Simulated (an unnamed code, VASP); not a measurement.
**Cross-check of Ta9Te7Se11 (TaSe1.2Te0.8, 1T polymorph) between VASP and the unnamed code**

Wanted: the spread between two codes on one cell, functional and k mesh. The cell is invented: As first built, before any earlier steps moved the atoms or strained the cell (in the runner's words): 3x3x1 conventional cells of the TaSe2 type (27 atoms: 11 Se, 7 Te, 9 Ta); Se/Te share their sites, the best of 600 random draws by like-pair counts in two shells; start lattice of TaSe2; atoms moved at random by 0.02 A. It may not be a known or stable phase. Of the first pair: The structure shown is the start of the unnamed-code relaxation below; VASP solves that cell, so the two are compared at the walk's first step.

Program: the unnamed code. Level of theory: plane waves, with VASP 6.6.1 beside it; PBE. Results are calculated unless marked as measured.

### Step 1. The starting structure

The cell holds 27 atoms: 11 Se, 7 Te and 9 Ta. Its edges and angles: a = 10.716 Å, b = 10.760 Å, c = 7.302 Å, α = 88.5°, β = 90.0°, γ = 120.2°. It derives from TaSe2 (TaSe2 type, space group 164), repeated 3×3×1. As first built, before any earlier steps moved the atoms or strained the cell (in the runner's words): 3x3x1 conventional cells of the TaSe2 type (27 atoms: 11 Se, 7 Te, 9 Ta); Se/Te share their sites, the best of 600 random draws by like-pair counts in two shells; start lattice of TaSe2; atoms moved at random by 0.02 A.

### Step 2. The unnamed code: relaxation, PBE

The unnamed code runs on its default PAW (the set named soft_2) files.

The two programs are compared at the cell with which this relaxation starts, whose forces are those of its first step.

Input file input.yaml:

```yaml
crystal:
  lattice:
    - [10.71561, -0.0293, 0.00471]
    - [-5.38318, 9.31562, 0.15083]
    - [0.00295, 0.11087, 7.30158]
  atoms:
    - { symbol: Se, position: [0.10245, 0.55184, 0.22226] }
    - { symbol: Se, position: [0.22397, 0.79057, 0.75029] }
    - { symbol: Se, position: [0.11456, 0.88758, 0.25393] }
    - { symbol: Se, position: [0.55359, 0.1146, 0.77219] }
    - { symbol: Se, position: [0.43849, 0.20586, 0.23653] }
    - { symbol: Se, position: [0.56069, 0.44891, 0.79996] }
    - { symbol: Se, position: [0.4414, 0.89143, 0.2327] }
    - { symbol: Se, position: [0.89136, 0.11068, 0.79198] }
    - { symbol: Se, position: [0.77087, 0.21242, 0.22913] }
    - { symbol: Se, position: [0.88917, 0.45609, 0.80222] }
    - { symbol: Se, position: [0.78304, 0.89347, 0.21424] }
    - { symbol: Te, position: [0.22693, 0.11117, 0.71297] }
    - { symbol: Te, position: [0.1047, 0.21265, 0.25821] }
    - { symbol: Te, position: [0.22973, 0.4526, 0.76863] }
    - { symbol: Te, position: [0.44007, 0.55172, 0.21263] }
    - { symbol: Te, position: [0.55778, 0.78086, 0.75986] }
    - { symbol: Te, position: [0.78201, 0.54782, 0.25772] }
    - { symbol: Te, position: [0.90235, 0.7875, 0.7184] }
    - { symbol: Ta, position: [0.02287, 0.99069, 0.99957] }
    - { symbol: Ta, position: [0.98493, 0.32307, 0.9966] }
    - { symbol: Ta, position: [0.02312, 0.7019, 0.00269] }
    - { symbol: Ta, position: [0.31675, 0.9927, 0.99802] }
    - { symbol: Ta, position: [0.32268, 0.29418, 0.99978] }
    - { symbol: Ta, position: [0.31475, 0.69313, 0.00653] }
    - { symbol: Ta, position: [0.65437, 0.00538, 0.00039] }
    - { symbol: Ta, position: [0.6513, 0.31538, 0.00342] }
    - { symbol: Ta, position: [0.7069, 0.68765, 0.00385] }
kpoints:
  mp_grid: { grid: [3, 3, 4] }
hamiltonian:
  xc: pbe
scf:
  occupations: { method: methfessel_paxton, width: 0.15 }
output:
  forces: true
  stress: true
relax:
  f_tol: 0.02
  max_steps: 25
  cell: { stress_tol: 0.1 }
basis:
  ecutwfc: "300 eV"
```

On the command line:

```bash
> dft run input.yaml --threads 32 --pin off --max-ram 143360MiB --backend cuda --events-out ev --progress --plain --runs-dir out
```

Numbers of over 12 decimals in the logs are rounded to 6 here.

The program printed:

```text
Warning: basis.ecutwfc = 300 eV is below the records' recommended 420 eV, and the density's cutoff is lower with it unless basis.ecutrho_ratio is high enough to keep the records' density cutoff: compare with a run at a higher cutoff
The last accepted step is kept in <dir> (removed where the run ends without a failure and the disk answers)
Engine: dft, aarch64-unknown-linux-gnu
Pseudopotentials: kind: paw
Pseudopotential: Se, paw, valence charge 16, recommended cutoff 420 eV (normal), Se.paw
Pseudopotential: Te, paw, valence charge 16, recommended cutoff 420 eV (normal), Te.paw
Pseudopotential: Ta, paw, valence charge 13, recommended cutoff 420 eV (normal), Ta.paw
Functional definition: PBE
  parameter kappa = 0.804
  parameter beta = 0.066725
  exchange = pbe_x(kappa = kappa, mu = beta*pi^2/3)
  correlation = pbe_c(beta = beta)
device memory: the entry about to start is reckoned to put 24.8 GiB on a device that reports 182.5 GiB free
GPU FFT provider: cuFFT
GPU libraries: cuBLAS 13.8.1, cuFFT 12.4.0, cuSOLVER 12.3.2
GPU matrix products: emulated (plane waves: as basis.precision tells), large ones in fixed point in workspaces of 1.00 GiB
Crystal: 27 atoms, lattice volume = 727.529 Å³
Basis set: ecut = 300 eV, 8585 PW (Γ), exchange–correlation on 128×128×90 points (8 copies of the dense FFT grid, shifted against one another)
Bands: 243, of which v1, the nominal top of the filled ones, is band 203 counted from 1 (202 counted from 0)
Symmetry: 1 space group operations
Space group: P1 (ITA 1), of the structure as read, at distance tolerance 9.0e-5 Å
k-points: 19 of 36 (time reversal used)
Non-local potential: Se, projectors of the file, l = 0: 2, l = 1: 2, l = 2: 3, l = 3: 1
Non-local potential: Te, projectors of the file, l = 0: 2, l = 1: 2, l = 2: 2, l = 3: 2
Non-local potential: Ta, projectors of the file, l = 0: 3, l = 1: 2, l = 2: 2, l = 3: 1
PAW form: soft (Blöchl's): semilocal exchange-correlation on the pseudo side does not see the compensation charge
PAW one-centre angular grid: Se, 590 points (default); XC on 64 Gauss nodes
PAW one-centre angular grid: Te, 590 points (default); XC on 64 Gauss nodes
PAW one-centre angular grid: Ta, 590 points (default); XC on 64 Gauss nodes
Initial density: superposition of atomic densities (neutral atoms: chi_scale 0, normalization atom), corrected by the library's trained network
Initial wavefunctions: pseudopotential atomic-orbital guess
GPU buffer pool allocated for 184320 grid points (all kernels)
GPU transforms: local potential and band sums: pruned to the plane-wave sphere, on 64×64×45
Functional: x = pbe(κ = 0.804, μ = 0.219515), c = pbe(β = 0.066725)
SCF iter   1: F=—  HF=-198425.979368 eV  |F-HF|=—  |Δ(HF+E_count)|=         —  Δρ=4.17e-3  dr2=3.09e-1  ethr=1.77e-3  ⟨swp⟩=5.9  Hψ=16855  notcnv=0
preconditioner: auto → LDOS  [metal: Δε(μ)=0.018 eV  Ē_g=7.750 eV  σ=0.150 eV  W_gap=0.10  n_scr=176 (ndim 8)  ℏωp=17.0 eV  f_vac=0.134  D(μ)=5.44/eV (n_scr^D=20)  β→1.0]
SCF iter   2: F=—  HF=-198425.998415 eV  |F-HF|=—  |Δ(HF+E_count)|=   1.90e-2  S|Δr|=    0.00e0  Δρ=3.13e-3  dr2=4.01e-1  ethr=7.62e-5  ⟨swp⟩=2.0  Hψ=9000  notcnv=0  defer=1
SCF iter   3: F=—  HF=-198425.949806 eV  |F-HF|=—  |Δ(HF+E_count)|=   4.86e-2  S|Δr|=    0.00e0  Δρ=1.21e-3  dr2=6.07e-2  ethr=7.62e-5  ⟨swp⟩=2.0  Hψ=5380  notcnv=0  defer=1
SCF iter   4: F=—  HF=-198425.943001 eV  |F-HF|=—  |Δ(HF+E_count)|=   6.80e-3  S|Δr|=    0.00e0  Δρ=2.91e-4  dr2=2.65e-3  ethr=1.50e-5  ⟨swp⟩=2.0  Hψ=5178  notcnv=0  defer=1
SCF iter   5: F=—  HF=-198425.940923 eV  |F-HF|=—  |Δ(HF+E_count)|=   2.08e-3  S|Δr|=    0.00e0  Δρ=1.04e-4  dr2=2.83e-4  ethr=6.54e-7  ⟨swp⟩=2.0  Hψ=6231  notcnv=0  defer=1
SCF iter   6: F=—  HF=-198425.940913 eV  |F-HF|=—  |Δ(HF+E_count)|=   1.03e-5  S|Δr|=    0.00e0  Δρ=3.34e-5  dr2=1.68e-5  ethr=6.98e-8  ⟨swp⟩=2.0  Hψ=5168  notcnv=0  defer=1
SCF iter   7: F=—  HF=-198425.943350 eV  |F-HF|=—  |Δ(HF+E_count)|=   2.44e-3  S|Δr|=    0.00e0  Δρ=1.42e-5  dr2=2.64e-6  ethr=4.14e-9  ⟨swp⟩=2.0  Hψ=5755  notcnv=0
SCF iter   8: F=—  HF=-198425.943350 eV  |F-HF|=—  |Δ(HF+E_count)|=   2.50e-7  S|Δr|=    0.00e0  Δρ=5.88e-6  dr2=2.63e-7  ethr=6.52e-10  ⟨swp⟩=2.0  Hψ=5159  notcnv=0
SCF iter   9: F=-198425.943350 eV  HF=-198425.943350 eV  |F-HF|=2.70e-8  |Δ(HF+E_count)|=   7.47e-8  S|Δr|=    0.00e0  Δρ=2.10e-6  dr2=4.77e-8  ethr=2.47e-11  ⟨swp⟩=4.0  Hψ=13802  notcnv=0
SCF 1 converged in 9 iterations: F = -198425.943350 eV  dr2 = 4.77e-8
  greatest PAW one-centre occupation: 1.000 electrons in one spin orbital (limit 2), on the Se atom at site 2 (counted from 0), in its partial waves of l = 2
relax step   1: F+E_penalty+E_count = -198425.94335034 eV  Δ(F+E_penalty+E_count) = +0.000e0 eV  max|allowed force component| = 1.788e-2 eV/Å  Δτ_max = 0.0000 Å  P = +0.096 GPa  Ω = 727.529 Å³  (9 SCF iters, dr2 threshold 1.00e-7 eV, accepted)
[...]
relax step   2: F+E_penalty+E_count = -198425.89278583 eV  Δ(F+E_penalty+E_count) = +5.056e-2 eV  max|allowed force component| = 4.257e-2 eV/Å  Δτ_max = 0.0122 Å  P = -0.248 GPa  Ω = 731.171 Å³  energy of the carried Pulay correction = -4.817e-2 eV  (8 SCF iters, dr2 threshold 4.60e-8 eV, rejected (line search))
[...]
relax step   3: F+E_penalty+E_count = -198425.92899826 eV  Δ(F+E_penalty+E_count) = +1.435e-2 eV  max|allowed force component| = 1.438e-2 eV/Å  Δτ_max = 0.0035 Å  P = -0.002 GPa  Ω = 728.649 Å³  energy of the carried Pulay correction = -1.487e-2 eV  (10 SCF iters, accepted)
[...]
relax step   4: F+E_penalty+E_count = -198425.94579113 eV  Δ(F+E_penalty+E_count) = -1.679e-2 eV  max|allowed force component| = 1.432e-2 eV/Å  Δτ_max = 0.0000 Å  P = +0.031 GPa  Ω = 728.649 Å³  stress off target by 5.45e-2 GPa  SCF on the basis re-selected at this cell (its energy is not comparable with the rows above)  (6 SCF iters)
basis re-selected at this cell: Δ(F+E_penalty+E_count) = -1.679e-2 eV, ΔP = +0.033 GPa vs the last step (what re-selecting the basis moved, of the pressure what is left beyond the Pulay correction that the steps carried, after the strain that the cell walked since its last selection, with what the two solves' SCF thresholds leave and, on support functions, any second-order correction that the steps lacked; it is no m [...]
SCF converged after 6 iterations
Stability not checked: this state was not tested for a lower state beside it, because cold or Methfessel-Paxton smearing, or corrected tetrahedra, fill the levels in a way that the test cannot read (fill_not_monotonic; see scf.lower_state_search)
Free energy (F): -198425.945791 eV
Harris-Foulkes:  -198425.945791 eV  (|F-HF|=3.14e-9)
Internal energy: -198425.965993 eV  (E = F + TS)
E sigma→0 (E₀):  -198425.950842 eV
Entropy (-TS):   0.020202 eV (0.748 meV/atom)
Fermi energy:    9.747403 eV
--- Per-component energies (eV) ---
  E_band       = -7771.477480
  E_kinetic    = 5859.050062
  E_local      = -51156.775322  (includes V_loc(G=0)·N_el)
  E_nonlocal   = -8580.960494
  E_hartree    = 25531.403796
  E_xc         = -3982.846522
  E_vxc        = -3645.566753  (∫ρ·V_xc dr)
  E_paw        = -129247.145699  (= ΣΔE_a)
  E_vpaw       = -1310.033931  (= ΣTr[D̂ρ^β])
  E_aug_tail   = 0.000164  (compensation charges beyond the density's cutoff)
  E_ewald      = -36848.691978
  E_smearing   = 0.020202  (= −TS)
  E_closure    = -0.000000  (closes the sum)
  Σ components = -198425.945791   (vs F -198425.945791, Δ=0.00e0)
--- Forces (eV/Å), atoms counted from 1 ---
  atom   1  Se     0.00357888     0.00401588    -0.00032551
  atom   2  Se     0.00299964     0.00062827    -0.00135118
  atom   3  Se     0.00044107     0.00341227     0.00445457
  atom   4  Se    -0.00292047    -0.00401830    -0.00190651
  atom   5  Se    -0.00377992    -0.00185690     0.00158537
  atom   6  Se    -0.00147396    -0.00266798    -0.00027902
  atom   7  Se    -0.00231168     0.00299635     0.00157373
  atom   8  Se     0.00067412     0.00540944     0.00099335
  atom   9  Se     0.00269863     0.00518419     0.00009477
  atom  10  Se    -0.00143633    -0.00208304     0.00146641
  atom  11  Se     0.00007281     0.00038537    -0.00016202
  atom  12  Te     0.00046153    -0.00080223    -0.00209447
  atom  13  Te     0.00031081     0.00102970    -0.00042017
  atom  14  Te     0.00350749     0.00355226    -0.00018356
  atom  15  Te     0.00083759    -0.00004342    -0.00095105
  atom  16  Te     0.00433224     0.00131690     0.00206725
  atom  17  Te     0.00315998    -0.00348599     0.00089557
  atom  18  Te     0.00212323     0.00023748    -0.00017040
  atom  19  Ta     0.00021296    -0.00316350     0.00098415
  atom  20  Ta    -0.00530484    -0.01432460     0.00319864
  atom  21  Ta    -0.00608452     0.00249090     0.00012442
  atom  22  Ta    -0.00118244    -0.00358354    -0.00162668
  atom  23  Ta     0.00167067    -0.00193847    -0.00036668
  atom  24  Ta    -0.00805631    -0.00422448     0.00214389
  atom  25  Ta     0.00427527    -0.00718206    -0.00487004
  atom  26  Ta     0.00627305     0.01197087     0.00155660
  atom  27  Ta    -0.00507534     0.00674068    -0.00642990
  max |Σ_I F_I| component: 4.15e-6 eV/Å
--- Stress (GPa, compression-positive) ---
        0.016333      -0.000002      -0.001959
       -0.000002       0.021372       0.000205
       -0.001959       0.000205       0.054373
  P = ⅓ Tr σ = 0.0307 GPa (0.307 kbar)
--- Band table (eV; the first three rows and the last of 19) ---
--- Relaxed structure (3 steps of the walk, 2 accepted, 1 SCFs on fresh bases) ---
  F+E_penalty+E_count = -198425.94579113 eV   max|allowed force component| = 1.432e-2 eV/Å   (the final SCF, on the basis selected at the relaxed cell)
  cell:  # Å, volume = 728.6488 Å³
    - [10.715825, -0.029189, 0.00470451]
    - [-5.383185, 9.317886, 0.150293]
    - [0.0029419, 0.110321, 7.310833]
  atoms:
    [... one line an atom ...]
```

It took 5 s on 1 × NVIDIA GB200 with 32 threads of Arm Neoverse V2, shared host; peak memory 1.3 GiB.

In the SCF lines HF is the Harris–Foulkes energy and dr2 the Hartree energy of the density residual, in eV; the loop may stop once dr2 is under the threshold and the program's other checks hold. Hψ counts applications of the Hamiltonian.

(Continued in part 2 of 3.)

[Lines on the potential files, build, host, timing and source positions are cut from VASP's logs without a mark.]

[Logs are printed without paths, hosts, clocks, repeated set-up lines and the standing remarks that a program may print on its own settings, such as how far it seeks lower states.]

[Hosts, paths, dates, database ids (printed as entryN), source tags and the programs' standing remarks are cut or masked in the printed files.]

[VASP runs that did not converge can be left out without a line of their own.]
